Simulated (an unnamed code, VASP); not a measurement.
# ZrSeS: VASP beside the unnamed code, part 2 of 2

Aim: how closely do two programs agree when they are given the same cell, functional and k mesh? The cell is taken from a series of runs on this material, whose earlier steps may have relaxed, scaled, displaced or heated it; both programs get it as it stands.

VASP 6.6.1 and the unnamed code.

So far: The starting structure; VASP: zone-centre phonons, PBEsol, pair 1.

**3. The unnamed code: zone-centre phonons, PBEsol, pair 1**

Level of this step: the unnamed code beside VASP: Kohn-Sham DFT, plane waves, PBEsol (unnamed code).

The unnamed code runs on its PAW soft_1 files.

The same cell, functional and mesh now go to the unnamed code, which takes its cutoff from its data sets.

Input file input.yaml:

```yaml
crystal:
  lattice:
    - [3.8696008585, 0.0, 0.0]
    - [-1.9348004293, 3.1915929962, 0.0]
    - [0.0, 0.0, 30.0]
  atoms:
    - { symbol: Zr, position: [-0.0011712988, -0.0023425976, 0.335045404] }
    - { symbol: S, position: [0.3375878775, 0.675175755, 0.379741859] }
    - { symbol: Se, position: [0.6635834213, 0.3271668425, 0.2818794037] }
  periodic: [true, true, false]
kpoints:
  mp_grid: { grid: [12, 12, 1] }
hamiltonian:
  xc: pbesol
  pseudopotentials: { kind: paw, paw: { folder: soft_1 }, xc_functional: pbe }
scf:
  occupations: { method: fixed }
output:
  eigenvalues: true
phonons:
  method: dfpt
```

Command:

```console
dft run input.yaml --threads 4 --pin off --max-ram 16384MiB --backend cpu --events-out ev --progress --plain --runs-dir out
```

Numbers of over 12 decimals in the logs are rounded to 6 here.

Log:

```text
zone centre: on kpoints.mp_grid the ground state, and the responses unless they are solved on pairs of k-points, stand on 43 of the mesh's 144 k-points, reduced under 2 symmetry operations, with k and −k counted as one. Each operation leaves every solved displacement unchanged or reverses it
Engine: dft, aarch64-unknown-linux-gnu
Pseudopotentials: kind: paw
Pseudopotential: Zr, paw, valence charge 12, recommended cutoff 420 eV (normal), soft_1/Zr.paw
Pseudopotential: S, paw, valence charge 6, recommended cutoff 420 eV (normal), soft_1/S.paw
Pseudopotential: Se, paw, valence charge 16, recommended cutoff 420 eV (normal), soft_1/Se.paw
Functional definition: PBEsol
  exchange = pbesol_x
  correlation = pbesol_c
Crystal: 3 atoms, lattice volume = 370.506 Å³
Basis set: ecut = 420 eV, 7249 PW (Γ), exchange–correlation on 54×54×432 points (8 copies of the dense FFT grid, shifted against one another)
Bands: 21, of which v1, the nominal top of the filled ones, is band 17 counted from 1 (16 counted from 0)
Symmetry: 2 space group operations
k-points: 43 of 144 (time reversal used)
Non-local potential: Zr, projectors of the file, l = 0: 3, l = 1: 2, l = 2: 2, l = 3: 1
Non-local potential: S, projectors of the file, l = 0: 2, l = 1: 2, l = 2: 1
Non-local potential: Se, projectors of the file, l = 0: 2, l = 1: 2, l = 2: 3, l = 3: 1
PAW form: soft (Blöchl's): semilocal exchange-correlation on the pseudo side does not see the compensation charge
PAW frozen core: Zr, regenerated for the run's functional, and the local potential with it (the file was generated under x = pbe(κ = 0.804, μ = 0.219515), c = pbe(β = 0.066725))
PAW frozen core: S, regenerated for the run's functional, and the local potential with it (the file was generated under x = pbe(κ = 0.804, μ = 0.219515), c = pbe(β = 0.066725))
PAW frozen core: Se, regenerated for the run's functional, and the local potential with it (the file was generated under x = pbe(κ = 0.804, μ = 0.219515), c = pbe(β = 0.066725))
PAW one-centre angular grid: Zr, 590 points (default); XC on 64 Gauss nodes
PAW one-centre angular grid: S, 110 points (default); XC on 64 Gauss nodes
PAW one-centre angular grid: Se, 590 points (default); XC on 64 Gauss nodes
Initial density: superposition of atomic densities (neutral atoms: chi_scale 0, normalization atom)
Initial wavefunctions: pseudopotential atomic-orbital guess
Functional: x = pbesol(κ = 0.804, μ = 0.123457), c = pbesol(β = 0.046)
SCF iter   1: F=—  HF=-10442.736613 eV  |F-HF|=—  |Δ(HF+E_count)|=         —  Δρ=1.95e-2  dr2=2.27e0  ethr=3.10e-3  ⟨swp⟩=7.0  Hψ=5013  notcnv=0  defer=82
preconditioner: auto → none  [insulator: Δε(μ)=1.452 eV  Ē_g=8.181 eV  n_scr=16 (ndim 8)  ℏωp=7.7 eV  f_vac=0.768  ε∞_Penn≈1.9]
SCF iter   2: F=—  HF=-10442.178886 eV  |F-HF|=—  |Δ(HF+E_count)|=   5.58e-1  Δρ=1.05e-2  dr2=7.38e-1  ethr=3.10e-3  ⟨swp⟩=4.7  Hψ=2595  notcnv=0  defer=78
SCF iter   3: F=—  HF=-10442.102813 eV  |F-HF|=—  |Δ(HF+E_count)|=   7.61e-2  Δρ=6.04e-3  dr2=3.81e-1  ethr=2.17e-3  ⟨swp⟩=4.3  Hψ=1826  notcnv=0  defer=86
SCF iter   4: F=—  HF=-10442.054760 eV  |F-HF|=—  |Δ(HF+E_count)|=   4.81e-2  Δρ=3.24e-3  dr2=1.13e-1  ethr=1.12e-3  ⟨swp⟩=2.9  Hψ=1444  notcnv=0  defer=86
SCF iter   5: F=—  HF=-10442.049097 eV  |F-HF|=—  |Δ(HF+E_count)|=   5.66e-3  Δρ=2.16e-3  dr2=7.43e-2  ethr=3.31e-4  ⟨swp⟩=4.0  Hψ=1578  notcnv=0  defer=86
SCF iter   6: F=—  HF=-10442.043940 eV  |F-HF|=—  |Δ(HF+E_count)|=   5.16e-3  Δρ=1.24e-3  dr2=2.40e-2  ethr=2.19e-4  ⟨swp⟩=1.8  Hψ=1182  notcnv=0  defer=83
SCF iter   7: F=—  HF=-10442.041768 eV  |F-HF|=—  |Δ(HF+E_count)|=   2.17e-3  Δρ=3.58e-4  dr2=1.32e-3  ethr=7.05e-5  ⟨swp⟩=3.0  Hψ=1299  notcnv=0  defer=86
SCF iter   8: F=—  HF=-10442.041742 eV  |F-HF|=—  |Δ(HF+E_count)|=   2.56e-5  Δρ=8.22e-5  dr2=8.16e-5  ethr=3.89e-6  ⟨swp⟩=2.9  Hψ=1703  notcnv=0  defer=86
SCF iter   9: F=—  HF=-10442.041740 eV  |F-HF|=—  |Δ(HF+E_count)|=   2.92e-6  Δρ=2.48e-5  dr2=3.44e-6  ethr=2.40e-7  ⟨swp⟩=3.3  Hψ=1702  notcnv=0  defer=86
SCF iter  10: F=—  HF=-10442.041814 eV  |F-HF|=—  |Δ(HF+E_count)|=   7.42e-5  Δρ=5.25e-6  dr2=1.90e-7  ethr=1.01e-8  ⟨swp⟩=3.9  Hψ=2138  notcnv=0  defer=84
SCF iter  11: F=—  HF=-10442.041814 eV  |F-HF|=—  |Δ(HF+E_count)|=   4.44e-8  Δρ=1.73e-6  dr2=1.28e-8  ethr=5.60e-10  ⟨swp⟩=3.9  Hψ=2058  notcnv=0  defer=84
SCF iter  12: F=—  HF=-10442.041814 eV  |F-HF|=—  |Δ(HF+E_count)|=   2.58e-9  Δρ=5.46e-7  dr2=1.78e-9  ethr=3.77e-11  ⟨swp⟩=3.7  Hψ=1993  notcnv=0  defer=84
SCF iter  13: F=—  HF=-10442.041814 eV  |F-HF|=—  |Δ(HF+E_count)|=  3.64e-10  Δρ=1.35e-7  dr2=3.05e-10  ethr=5.24e-12  ⟨swp⟩=3.0  Hψ=1632  notcnv=0  defer=84
SCF iter  14: F=-10442.041814 eV  HF=-10442.041814 eV  |F-HF|=1.11e-10  |Δ(HF+E_count)|=  7.46e-11  Δρ=5.54e-8  dr2=2.96e-11  ethr=1.00e-12  ⟨swp⟩=20.1  Hψ=8385  notcnv=0
SCF 1 converged in 14 iterations: F = -10442.041814 eV  dr2 = 2.96e-11
  greatest PAW one-centre occupation: 1.000 electrons in one spin orbital (limit 2), on the Se atom at site 2 (counted from 0), in its partial waves of l = 2
DFPT response loops at Γ: preconditioner auto → none (the input reference at scf.mixing.eps_inf says where Resta's filter doesn't serve); β = 0.50; Broyden in place of MSR1
SCF converged after 14 iterations
Free energy (F): -10442.041814 eV
Harris-Foulkes:  -10442.041814 eV  (|F-HF|=1.11e-10)
Internal energy: -10442.041814 eV  (E = F + TS)
E sigma→0 (E₀):  -10442.041814 eV
Fermi energy:    -5.855149 eV
--- Per-component energies (eV) ---
  E_band       = -1005.456236
  E_kinetic    = 530.730481
  E_local      = -55166.143850  (includes V_loc(G=0)·N_el)
  E_nonlocal   = -243.841741
  E_hartree    = 27261.211322
  E_xc         = -326.046595
  E_vxc        = -354.903037  (∫ρ·V_xc dr)
  E_paw        = -5587.872046  (= ΣΔE_a)
  E_vpaw       = -293.720688  (= ΣTr[D̂ρ^β])
  E_aug_tail   = -0.000400  (compensation charges beyond the density's cutoff)
  E_ewald      = 23088.684894
  E_core_change = 1.236122  (= ΣΔE_core)
  E_smearing   = -0.000000  (= −TS)
  E_closure    = 0.000000  (closes the sum)
  Σ components = -10442.041814   (vs F -10442.041814, Δ=0.00e0)
--- Band table (eV; the first three rows and the last of 43) ---
  k-point 0: bands = [... 13 lower, -8.7671, -6.9364, -6.0968, -5.8551, -4.8861, -4.5758, -3.7726, -1.0998]
  k-point 1: bands = [... 13 lower, -8.9293, -6.7813, -6.3603, -6.3526, -4.5874, -4.5311, -3.6438, -1.4762]
  k-point 2: bands = [... 13 lower, -8.8879, -7.3761, -6.7828, -6.4738, -4.6031, -4.0790, -3.4184, -1.8905]
  k-point 42: bands = [... 13 lower, -8.7458, -8.2606, -7.9289, -7.1917, -4.1279, -3.5586, -3.3330, -1.6193]
--- Phonons (Γ-DFPT): 9 representative perturbations + reference, on 43 of 144 k-points (Σ response iterations 43) ---
  k mesh reduced under 2 symmetry operations, with k and −k counted as one. Each operation leaves every solved displacement unchanged or reverses it
  ASR residual: 9.864e-5 → 0.000e0 eV/Å²; symmetrization residual: 4.039e-6 eV/Å²
  ASR residual per site (eV/Å²): 5.59e-5 9.86e-5 1.94e-5
  Γ frequencies (cm⁻¹): 0.00 0.00 0.00 106.72 116.82 215.51 218.14 220.20 302.45
  non-analytic LO–TO correction: not included (Born effective charges unavailable; polar crystals: no LO–TO splitting at Γ)
```

It took 2 min on 4 threads of Arm Neoverse V1, shared host; peak memory 1.6 GiB.

**4. Comparison**

Known differences besides the potentials themselves: fixed occupations in the unnamed code, narrow Gaussian smearing in VASP; the unnamed code cuts the interaction across the vacuum, VASP repeats the sheet without a dipole correction; the data sets hold 34 valence electrons in the unnamed code (on its PAW soft_1 files) and 24 in VASP; the cutoff is 420 eV in the unnamed code and 500 eV in VASP; the unnamed code makes its cores anew for this functional, VASP keeps those of its PBE data sets. Total energies have different zeros and are not compared.

The two programs side by side:

```
             quantity  unnamed  VASP  difference
optical mode 1 (cm⁻¹)   106.7  107.4     -0.66 %
optical mode 2 (cm⁻¹)   116.8  117.6     -0.68 %
optical mode 3 (cm⁻¹)   215.5  216.0     -0.24 %
optical mode 4 (cm⁻¹)   218.1  218.7     -0.24 %
optical mode 5 (cm⁻¹)   220.2  220.7     -0.24 %
optical mode 6 (cm⁻¹)   302.4  302.3     +0.05 %
```

Modes are paired by rising frequency, not by their patterns, so a pair may set unlike modes beside each other; they are those without the splitting of longitudinal modes. Where the cell holds vacuum, a pressure given here is an average over it and none of the material.

**5. VASP: zone-centre phonons, PBEsol, pair 2**

Second derivatives magnify differences that forces hide, and they need a tight electronic threshold.

Input file INCAR:

```
SYSTEM = ZrSeS
PREC = Accurate
ENCUT = 500
EDIFF = 1E-08
NELM = 120
ISMEAR = 0
SIGMA = 0.01
LREAL = .FALSE.
ALGO = Normal
GGA = PS
NBANDS = 18
LASPH = .TRUE.
LORBIT = 11
LWAVE = .FALSE.
LCHARG = .FALSE.
ISIF = 2
IBRION = 8
GGA_COMPAT = .FALSE.
EFERMI = MIDGAP
NELMDL = -8
KPAR = 2
```

Input file POSCAR:

```
ZrSeS
1.0
    3.6853341510      0.0000000000      0.0000000000
   -1.8426670755      3.3511726462      0.0000000000
    0.0000000000      0.0000000000     30.0000000000
Zr S Se
1 1 1
Direct
    0.0009590322      0.0019180645      0.3350425140
    0.3296948870      0.6593897741      0.3797408182
    0.6693460806      0.3386921613      0.2818833345
```

Input file KPOINTS:

```
Automatic mesh
0
Gamma
12 12 1
0 0 0
```

The projector-augmented-wave data sets are Zr_sv, S and Se (PBE family, release 64).

Command:

```console
mpirun -np 2 vasp_std
```

Log:

```text
[banner, memory and clock lines left out]
running    2 mpi-ranks, on    1 nodes
[...]
[... a notice as in an earlier step ...]

 LDA part: xc-table for (Slater+PW92), standard interpolation
 POSCAR, INCAR and KPOINTS ok, starting setup
[...]
entering main loop
       N       E                     dE             d eps       ncg     rms          rms(c)
DAV:   1     0.165975342252E+03    0.16598E+03   -0.96846E+03  2028   0.925E+02
DAV:   2    -0.130246587549E+01   -0.16728E+03   -0.16347E+03  2128   0.208E+02
DAV:   3    -0.227092047486E+02   -0.21407E+02   -0.21353E+02  2760   0.690E+01
DAV:   4    -0.234941534596E+02   -0.78495E+00   -0.78366E+00  2264   0.116E+01
[...]
DAV:  29    -0.215802168958E+02   -0.71263E-07    0.73522E-10  1364   0.559E-05    0.497E-05
DAV:  30    -0.215802169070E+02   -0.11156E-07    0.97519E-10  1240   0.237E-05    0.820E-06
DAV:  31    -0.215802169129E+02   -0.59599E-08    0.98695E-10  1130   0.173E-05
   1 F= -.21580217E+02 E0= -.21580217E+02  d E =0.000000E+00
[...]
RMM:  14    -0.806569037149E-01    0.23277E-07   -0.41601E-07  4203   0.822E-05    0.136E-05
RMM:  15    -0.806569746614E-01   -0.70946E-07    0.10632E-07  3747   0.556E-05    0.141E-05
RMM:  16    -0.806569744301E-01    0.23132E-09   -0.26677E-08  3996   0.318E-05    0.846E-06
 first order change of Fermi-energy   0.10187E+00
 force on displaced ion       3 direction 2 :   0.000  -3.268   0.560
 Linear response progress:
  Degree of freedom:   9/  9
       N       E                     dE             d eps       ncg     rms          rms(c)
RMM:   1    -0.123552044384E+00   -0.12355E+00   -0.12814E-02  3966   0.125E+00
RMM:   2    -0.116352578009E+00    0.71995E-02   -0.72257E-03  3103   0.374E-01    0.151E-01
RMM:   3    -0.116435310404E+00   -0.82732E-04   -0.79047E-04  3211   0.126E-01    0.102E-01
RMM:   4    -0.116576374308E+00   -0.14106E-03   -0.29477E-04  3410   0.697E-02    0.247E-02
[...]
RMM:  13    -0.116575365369E+00    0.23841E-06    0.21366E-07  3589   0.259E-04    0.519E-05
RMM:  14    -0.116575427169E+00   -0.61799E-07   -0.18088E-07  3968   0.146E-04    0.460E-05
RMM:  15    -0.116575428276E+00   -0.11072E-08   -0.82135E-08  3786   0.868E-05    0.263E-05
 first order change of Fermi-energy  -0.41066E+00
 force on displaced ion       3 direction 3 :  -0.000   0.546  -8.560
 Linear response finished
```

Parts of OUTCAR (step 5):

```text
  Total       -0.4097808     -2.4628791      0.0423661      0.0000000     -0.0050230      0.0000000
  in kB       -1.7720143    -10.6502242      0.1832038      0.0000000     -0.0217208      0.0000000
  external PRESSURE =      -4.0796782 kB  Pullay stress =       0.0000000 kB

 POSITION                                       TOTAL-FORCE (eV/Angst)
 -----------------------------------------------------------------------------------
     -0.00000      0.00643     10.05128         0.000000     -0.000926      0.006723
     -0.00000      2.20973     11.39222         0.000000     -0.001325      0.016966
      1.84267      1.13502      8.45650        -0.000000      0.002251     -0.023689
 -----------------------------------------------------------------------------------
    total drift:                                0.000000      0.000019      0.000153

[... 1 part as in an earlier step ...]

[... 1 further part left out ...]
```

**6. The unnamed code: zone-centre phonons, PBEsol, pair 2**

The same cell, functional and mesh now go to the unnamed code, which takes its cutoff from its data sets.

The cell is taken from a series of runs on this material, whose earlier steps may have relaxed, scaled, displaced or heated it; both programs get it as it stands.

input.yaml, the sections that differ from step 3:

```yaml
crystal:
  lattice:
    - [3.685334151, 0.0, 0.0]
    - [-1.8426670755, 3.3511726462, 0.0]
    - [0.0, 0.0, 30.0]
  atoms:
    - { symbol: Zr, position: [0.0009590322, 0.0019180645, 0.335042514] }
    - { symbol: S, position: [0.329694887, 0.6593897741, 0.3797408182] }
    - { symbol: Se, position: [0.6693460807, 0.3386921613, 0.2818833345] }
  periodic: [true, true, false]
# kpoints, hamiltonian, scf, output, phonons: as in step 3
```

Command:

```console
dft run input.yaml --threads 4 --pin off --max-ram 16384MiB --backend cpu --events-out ev --progress --plain --runs-dir out
```

Log:

```text
[...]
Crystal: 3 atoms, lattice volume = 370.506 Å³
Basis set: ecut = 420 eV, 7293 PW (Γ), exchange–correlation on 54×54×432 points (8 copies of the dense FFT grid, shifted against one another)
Bands: 21, of which v1, the nominal top of the filled ones, is band 17 counted from 1 (16 counted from 0)
Symmetry: 2 space group operations
k-points: 43 of 144 (time reversal used)
[...]
k-point 2: bands = [... 13 lower, -8.6194, -7.5774, -6.5734, -6.3968, -4.7869, -3.8766, -3.3508, -2.0476]
  k-point 42: bands = [... 13 lower, -8.7740, -8.0876, -8.0753, -7.2363, -4.2290, -3.6466, -2.8238, -1.8114]
[...]
ASR residual: 3.354e-4 → 0.000e0 eV/Å²; symmetrization residual: 4.223e-6 eV/Å²
  ASR residual per site (eV/Å²): 3.35e-4 6.65e-5 9.87e-5
  Γ frequencies (cm⁻¹): 0.00 0.00 0.00 108.78 114.66 215.17 219.11 219.36 302.45
[...]
[key lines of the parts left out:]
SCF converged after 13 iterations
Free energy (F): -10442.040514 eV
Fermi energy:    -5.837952 eV
```

Wall time 2.3 min (4 threads of Arm Neoverse V1, shared host); peak memory 1.6 GiB.

**7. Differences**

What differs besides the data sets and the points named for the pairs above, as far as they apply: the data sets hold 34 valence electrons in the unnamed code (on its PAW soft_1 files) and 24 in VASP. Total energies have different zeros and are not compared.

The two programs side by side:

```
             quantity  unnamed  VASP  difference
optical mode 1 (cm⁻¹)   108.8  109.7     -0.85 %
optical mode 2 (cm⁻¹)   114.7  115.9     -1.04 %
optical mode 3 (cm⁻¹)   215.2  215.7     -0.25 %
optical mode 4 (cm⁻¹)   219.1  219.6     -0.20 %
optical mode 5 (cm⁻¹)   219.4  219.9     -0.26 %
optical mode 6 (cm⁻¹)   302.4  302.3     +0.04 %
```

Modes are paired by rising frequency, not by their patterns, so a pair may set unlike modes beside each other; they are those without the splitting of longitudinal modes. Where the cell holds vacuum, a pressure given here is an average over it and none of the material.

**8. Results**

```
r.m.s. difference of the optical zone-centre modes, each program's sorted by frequency (zone-centre phonons, PBEsol, pair 1) : 0.57 cm⁻¹
difference in optical mode 2 (zone-centre phonons, PBEsol, pair 1)                                                           : -0.7 %
r.m.s. difference of the optical zone-centre modes, each program's sorted by frequency (zone-centre phonons, PBEsol, pair 2) : 0.72 cm⁻¹
difference in optical mode 2 (zone-centre phonons, PBEsol, pair 2)                                                           : -1.0 %
```

In words: The r.m.s. difference of the optical zone-centre modes, each program's sorted by frequency is 0.57 cm⁻¹ (zone-centre phonons, PBEsol, pair 1). The data sets hold unlike numbers of valence electrons (34 in the unnamed code and 24 in VASP), so part of the differences may come from the potentials. Among the rows given in per cent, the largest difference of the zone-centre phonons, PBEsol, pair 1 pair is in optical mode 2, -0.7 %. Among the rows given in per cent, the largest difference of the zone-centre phonons, PBEsol, pair 2 pair is in optical mode 2, -1.0 %. How closely two codes agree says nothing of how well the functional describes the real material.

[Lines on the potential files, build, host, timing and source positions are cut from VASP's logs without a mark.]

[Logs are printed without paths, hosts, clocks, repeated set-up lines and the standing remarks that a program may print on its own settings, such as how far it seeks lower states.]

[Hosts, paths, dates, database ids (printed as entryN), source tags and the programs' standing remarks are cut or masked in the printed files.]

[VASP runs that did not converge can be left out without a line of their own.]
